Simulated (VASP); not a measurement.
# PIr (Pmmn) in VASP: further runs, part 2 of 2

VASP 6.6.1. The steps go on from the part before.

## Step 4: Single point, PBE

File INCAR:

```
  PREC = Accurate
  ENCUT = 520
  EDIFF = 1E-7
  ISMEAR = -5
  SIGMA = 0.1
  LREAL = F
  LASPH = T
  NELM = 100
  ALGO = Normal
  ISIF = 2
  LWAVE = F
  LCHARG = F
  GGA = PE
  NBANDS = 22
```

File KPOINTS:

```
Automatic mesh
0
Gamma
  6 5 3
```

File POSCAR:

```
PIr
1.0
    2.7875100000      0.0000000000      0.0000000000
    0.0000000000      3.6153690000      0.0000000000
    0.0000000000      0.0000000000      6.1457750000
Ir P
2 2
Direct
    0.2500000000      0.7500000000      0.4527000000
    0.7500000000      0.2500000000      0.5473000000
    0.2500000000      0.2500000000      0.2213000000
    0.7500000000      0.7500000000      0.7787000000
```

Potentials or basis: VASP PAW PBE potentials, release 64 (Ir, P).

Run with:

```bash
$ cat potpaw_PBE.64/Ir/POTCAR potpaw_PBE.64/P/POTCAR > POTCAR
$ mpirun -np 1 vasp_std > vasp.out
```

OUTCAR:

```text
PREC = Accurate
   ENCUT = 520
   EDIFF = 1E-7
   ISMEAR = -5
   LREAL = F
   LASPH = T
   NELM = 100
   ISIF = 2
   GGA = PE

 ion  position               nearest neighbor table
   1  0.250  0.750  0.453-   3 2.30   3 2.30   2 2.36   2 2.36   2 2.36   2 2.36   4 2.44   4 2.44

   2  0.750  0.250  0.547-   4 2.30   4 2.30   1 2.36   1 2.36   1 2.36   1 2.36   3 2.44   3 2.44

   3  0.250  0.250  0.221-   1 2.30   1 2.30   2 2.44   2 2.44
   4  0.750  0.750  0.779-   2 2.30   2 2.30   1 2.44   1 2.44
[... 805 lines left out ...]
  Direction    XX          YY          ZZ          XY          YZ          ZX
  --------------------------------------------------------------------------------------
  -------------------------------------------------------------------------------------
  Total       21.6209392     42.2191708     13.0720380      0.0000000      0.0000000      0.0000000
  in kB      559.2930437   1092.1305647    338.1490426      0.0000000      0.0000000      0.0000000
  external PRESSURE =     663.1908837 kB  Pullay stress =       0.0000000 kB

 VOLUME and BASIS-vectors are now :
 -----------------------------------------------------------------------------
  energy-cutoff  :      520.00
  volume of cell :       61.94
      direct lattice vectors                 reciprocal lattice vectors
     2.787510000  0.000000000  0.000000000     0.358743108  0.000000000  0.000000000
     0.000000000  3.615369000  0.000000000     0.000000000  0.276596939  0.000000000
     0.000000000  0.000000000  6.145775000     0.000000000  0.000000000  0.162713409

 POSITION                                       TOTAL-FORCE (eV/Angst)
 -----------------------------------------------------------------------------------
      0.69688      2.71153      2.78219        -0.000000      0.000000     -5.023141
      2.09063      0.90384      3.36358         0.000000     -0.000000      5.023141
      0.69688      0.90384      1.36006         0.000000     -0.000000     -2.833741
      2.09063      2.71153      4.78571         0.000000     -0.000000      2.833741
 -----------------------------------------------------------------------------------
    total drift:                                0.000000      0.000000      0.000000

  FREE ENERGIE OF THE ION-ELECTRON SYSTEM (eV)
  ---------------------------------------------------
  free  energy   TOTEN  =       -24.4561867588 eV

  energy  without entropy=      -24.4561867588  energy(sigma->0) =      -24.45618676
```

stdout:

```text
POSCAR found type information on POSCAR IrP
 POSCAR found :  2 types and       4 ions
 scaLAPACK will be used
 LDA part: xc-table for (Slater+PW92), standard interpolation
 POSCAR, INCAR and KPOINTS ok, starting setup
 FFT: planning ... GRIDC
 FFT: planning ... GRID_SOFT
 FFT: planning ... GRID
 WAVECAR not read
 entering main loop
 -----------------------------------------------------------------------------
|                                                                             |
|           W    W    AA    RRRRR   N    N  II  N    N   GGGG   !!!           |
|           W    W   A  A   R    R  NN   N  II  NN   N  G    G  !!!           |
|           W    W  A    A  R    R  N N  N  II  N N  N  G       !!!           |
|           W WW W  AAAAAA  RRRRR   N  N N  II  N  N N  G  GGG   !            |
|           WW  WW  A    A  R   R   N   NN  II  N   NN  G    G                |
|           W    W  A    A  R    R  N    N  II  N    N   GGGG   !!!           |
|                                                                             |
|     Tetrahedron method does not include variations of the Fermi             |
|     occupations, so forces and stress will be inaccurate. We suggest        |
|     using a different smearing scheme ISMEAR = 1 or 2 for metals in         |
|     relaxations.                                                            |
|                                                                             |
 -----------------------------------------------------------------------------
```

Run time: 29 s. Hardware: 1 thread of AMD EPYC 9R14 (Zen 4), shared host; peak memory 0.16 GiB.

Results:

```
Free energy            : -24.4562 eV
Pressure               : 66.3 GPa
Largest force          : 5.023 eV/Å
Band gap on the k mesh : none (metal or under the smearing width)
```

Forces in eV/Å, atoms in the order of the input:
```
Ir   0.000  0.000 -5.023
Ir   0.000  0.000  5.023
P    0.000  0.000 -2.834
P    0.000  0.000  2.834
```

Levels at points of the mesh, in eV from the Fermi level:
```
           k point  band 10  band 11  band 12  band 13  band 14  band 15  band 16  band 17  band 18  band 19
(0.00, 0.00, 0.00)    -4.13    -1.98    -1.65    -1.11     0.25     2.55     2.60     3.23     3.26     5.56
(0.50, 0.00, 0.00)    -3.95    -1.69    -1.69    -1.29    -1.29     1.40     1.40     4.04     4.04     4.99
```

Caveat: the k mesh is coarse (spacing up to 0.38 Å⁻¹), so the values aren't converged; the pressure on the cell as given is tens of GPa; forces of over 1 eV/Å show positions far from the minimum, so gaps and moduli don't describe the material at rest; tetrahedron occupations give inexact forces and stress in metals.

## Step 5: Summary

| smearing | gap on the mesh (eV) | pressure (GPa) | largest force (eV/Å) |
| --- | --- | --- | --- |
| fermi-dirac 0.1 eV | none | 66.4 | 5.01 |
| gaussian 0.01 eV | none | 66.3 | 5.07 |
| tetrahedron | none | 66.3 | 5.02 |

Alike in all rows: task single point; level PBE; potentials or basis VASP PAW PBE potentials, release 64 (Ir, P); no spin polarisation; cell as given; k mesh 6 × 5 × 3; cutoff (eV) 520; the mesh is coarse, so values aren't converged.

Caveats: all runs use coarse meshes; the pressure on the cell as given is tens of GPa; forces of over 1 eV/Å show positions far from the minimum, so gaps and moduli don't describe the material at rest; tetrahedron occupations give inexact forces and stress in metals (some runs).

Absolute energies hang on the potentials; compare differences alone.
